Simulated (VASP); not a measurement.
Calculation: r2SCAN meta-GGA, VASP's PBE PAW potentials (set 64) (plane waves; VASP 6.6.1).

VASP input:

File KPOINTS_OPT:
```
k-points along high-symmetry lines
6
Line-mode
Reciprocal
  0.000000   0.000000   0.000000 ! GAMMA
  0.500000  -0.000000   0.000000 ! M

  0.500000  -0.000000   0.000000 ! M
  0.333333   0.333333   0.000000 ! K

  0.333333   0.333333   0.000000 ! K
  0.000000   0.000000   0.000000 ! GAMMA

  0.000000   0.000000   0.000000 ! GAMMA
  0.000000   0.000000   0.500000 ! A

  0.000000   0.000000   0.500000 ! A
  0.500000  -0.000000   0.500000 ! L

  0.500000  -0.000000   0.500000 ! L
  0.333333   0.333333   0.500000 ! H

  0.333333   0.333333   0.500000 ! H
  0.000000   0.000000   0.500000 ! A

  0.500000  -0.000000   0.500000 ! L
  0.500000  -0.000000   0.000000 ! M

  0.333333   0.333333   0.500000 ! H
  0.333333   0.333333   0.000000 ! K
```

POSCAR:
```
TiSe2
1
    1.7774539363    -3.0786405970     0.0000000000
    1.7774539363     3.0786405970     0.0000000000
    0.0000000000     0.0000000000     6.3168168659
Ti Se
1 2
Direct
  0.0000000000   0.0000000000   0.0000000000
  0.3333330000   0.6666670000   0.2411993678
  0.6666670000   0.3333330000   0.7588006322
```

KPOINTS:
```
Automatic
0
G
 11 11 6
```

INCAR:
```
ALGO  =  Normal
EDIFF  =  1E-7
ENCUT  =  520
ISIF  =  2
ISMEAR  =  -5
LASPH  =  .TRUE.
LCHARG  =  .FALSE.
LEFG  =  .TRUE.
LMAXMIX  =  4
LMIXTAU  =  .TRUE.
LORBIT  =  11
LREAL  =  .FALSE.
LWAVE  =  .FALSE.
METAGGA  =  R2SCAN
NEDOS  =  601
NELM  =  100
PREC  =  Accurate
SYSTEM  =  TiSe2
```

POTCAR, in this order: Ti_sv Se (PBE.64 set). Program: vasp_std.

Output

### OSZICAR
```
       N       E                     dE             d eps       ncg     rms          rms(c)
DAV:   1     0.175264705856E+03    0.17526E+03   -0.11858E+04  2688   0.149E+03
DAV:   2    -0.316892393604E+02   -0.20695E+03   -0.20512E+03  2968   0.376E+02
DAV:   3    -0.531559191559E+02   -0.21467E+02   -0.21246E+02  4296   0.109E+02
DAV:   4    -0.538150686346E+02   -0.65915E+00   -0.65871E+00  3512   0.193E+01
DAV:   5    -0.538448756990E+02   -0.29807E-01   -0.29803E-01  4152   0.333E+00    0.133E+01
DAV:   6    -0.486271998576E+02    0.52177E+01   -0.42518E+01  3456   0.600E+01    0.908E+00
DAV:   7    -0.462967215081E+02    0.23305E+01   -0.22476E+01  3840   0.305E+01    0.485E+00
DAV:   8    -0.447050365051E+02    0.15917E+01   -0.40065E+00  3432   0.151E+01    0.184E+00
DAV:   9    -0.453465224201E+02   -0.64149E+00   -0.89154E-01  2696   0.763E+00    0.132E+00
DAV:  10    -0.454575486251E+02   -0.11103E+00   -0.28539E-01  2728   0.445E+00    0.286E-01
DAV:  11    -0.454854421505E+02   -0.27894E-01   -0.42931E-02  2704   0.229E+00    0.146E-01
DAV:  12    -0.454888482276E+02   -0.34061E-02   -0.11356E-02  2768   0.122E+00    0.821E-02
DAV:  13    -0.454916602000E+02   -0.28120E-02   -0.27946E-03  2824   0.608E-01    0.156E-02
DAV:  14    -0.454917838698E+02   -0.12367E-03   -0.24879E-04  3784   0.207E-01    0.174E-02
DAV:  15    -0.454917271606E+02    0.56709E-04   -0.12385E-04  2912   0.140E-01    0.112E-02
DAV:  16    -0.454918252464E+02   -0.98086E-04   -0.79677E-05  2784   0.115E-01    0.185E-03
DAV:  17    -0.454918241421E+02    0.11042E-05   -0.79567E-06  3056   0.338E-02    0.247E-03
DAV:  18    -0.454918291317E+02   -0.49895E-05   -0.14601E-06  3168   0.156E-02    0.747E-04
DAV:  19    -0.454918250898E+02    0.40418E-05   -0.31897E-07  3048   0.604E-03    0.685E-04
DAV:  20    -0.454918254072E+02   -0.31737E-06   -0.45667E-08  1584   0.228E-03    0.354E-04
DAV:  21    -0.454918260672E+02   -0.66000E-06   -0.13021E-08  1608   0.113E-03    0.172E-04
DAV:  22    -0.454918264595E+02   -0.39231E-06   -0.49379E-09  1448   0.510E-04    0.544E-05
DAV:  23    -0.454918264116E+02    0.47880E-07   -0.16644E-09  1464   0.444E-04
   1 F= -.45491826E+02 E0= -.45491826E+02  d E =0.000000E+00
       N       E                     dE             ncg
```

OUTCAR:
```
------------------------ aborting loop because EDIFF is reached ----------------------------------------
  FORCE on cell =-STRESS in cart. coord.  units (eV):
  Direction    XX          YY          ZZ          XY          YZ          ZX
  --------------------------------------------------------------------------------------
  Total        0.1941513      0.1941513     -0.1083861      0.0000000      0.0000000      0.0000000
  in kB        4.4995105      4.4995107     -2.5118775      0.0000000      0.0000000      0.0000000
  external PRESSURE =       2.1623812 kB  Pullay stress =       0.0000000 kB
  volume of cell :       69.13
      direct lattice vectors                 reciprocal lattice vectors
     1.777453936 -3.078640597  0.000000000     0.281301242 -0.162409344  0.000000000
     1.777453936  3.078640597  0.000000000     0.281301242  0.162409344  0.000000000
     0.000000000  0.000000000  6.316816866     0.000000000  0.000000000  0.158307581
 POSITION                                       TOTAL-FORCE (eV/Angst)
 -----------------------------------------------------------------------------------
      0.00000      0.00000      0.00000        -0.000000     -0.000000      0.000000
      1.77745      1.02622      1.52361         0.000000     -0.000000     -0.037779
      1.77745     -1.02622      4.79320         0.000000      0.000000      0.037779
 -----------------------------------------------------------------------------------
    total drift:                                0.000000     -0.000000      0.000000
  FREE ENERGIE OF THE ION-ELECTRON SYSTEM (eV)
  ---------------------------------------------------
  free  energy   TOTEN  =       -45.4918264116 eV

  energy  without entropy=      -45.4918264116  energy(sigma->0) =      -45.49182641

 total charge

# of ion       s       p       d       tot
------------------------------------------
    1        2.178   6.167   1.754  10.099
    2        1.468   2.421   0.033   3.922
    3        1.468   2.421   0.033   3.922
--------------------------------------------------
tot          5.114  11.008   1.820  17.942

 Electric field gradients after diagonalization (V/A^2)
 (convention: |V_zz| > |V_xx| > |V_yy|)
----------------------------------------------------------------------
 ion       V_xx      V_yy      V_zz     asymmetry (V_yy - V_xx)/ V_zz
----------------------------------------------------------------------
   1      10.533    10.531   -21.064       0.000
   2      17.933    17.932   -35.866       0.000
   3      17.933    17.932   -35.866       0.000
```
(Selected blocks of OUTCAR.)

For a metal the tetrahedron method with Blöchl corrections gives inexact stress and forces.

The compound is TiSe2 in the 1T layered structure. It was relaxed first, which changed the volume by +6 %.
